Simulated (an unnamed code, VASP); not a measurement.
One calculation of ScGaN, two programs

```xyz
3
Lattice="3.8928 0.0000 0.0000 -1.9464 3.3713 0.0000 0.0000 0.0000 3.9872" Properties=species:S:1:pos:R:3 pbc="T T T"
Sc    0.0000    0.0000    0.0000
Ga    1.9464    1.1238    1.9936
N     0.0000    2.2475    1.9936
```

Change from the starting cell: species swapped into the ZrBeB type (P-6m2, No. 187).

Alike in both runs: task relaxation of cell and atoms; functional PBE; k mesh 6 × 6 × 4; occupations gaussian, width 0.1 eV; no spin polarisation.

|  | VASP | unnamed code |
| --- | --- | --- |
| version | VASP 6.6.1 | unnamed code |
| potentials or method | VASP PAW PBE potentials, release 64 (Sc_sv, Ga_d, N) | scalar-relativistic, plane waves, PAW |
| plane-wave cutoff (eV) | 600 | 420 |
| valence electrons in the cell | 29 | 29 |

VASP gave:

```
gap on the k mesh at the Fermi level, each at its own relaxed structure (eV) : none
relaxed volume (Å³/atom)                                                     : 14.17
relaxed cell length with the largest relative difference (Å)                 : 3.695
energy change over the relaxation (meV/atom)                                 : -170
```

Question: Which values does the unnamed code return?

Answer: gap on the k mesh at the Fermi level, each at its own relaxed structure (eV): none; relaxed volume (Å³/atom): 14.12; relaxed cell length with the largest relative difference (Å): 3.688; energy change over the relaxation (meV/atom): -172.

A gap of «none» marks a metal or a gap that the smearing closes.

Caveats: the k mesh is coarse (spacing up to 0.39 Å⁻¹), so the values aren't converged; the volume moved by over 15 % (VASP).

How long it took:

- unnamed code: 28 s of wall time on 1 thread of an AMD EPYC (Zen 3), started by `dft run input.yaml --threads 1 --pin off --max-ram 2560MiB --backend cpu --events-out ev --progress --plain --runs-dir out`.

Each time is that of a single run on a shared host, so it is rough. The unnamed code's time covers its whole relaxation, of 7 steps. The unnamed code was a development build.
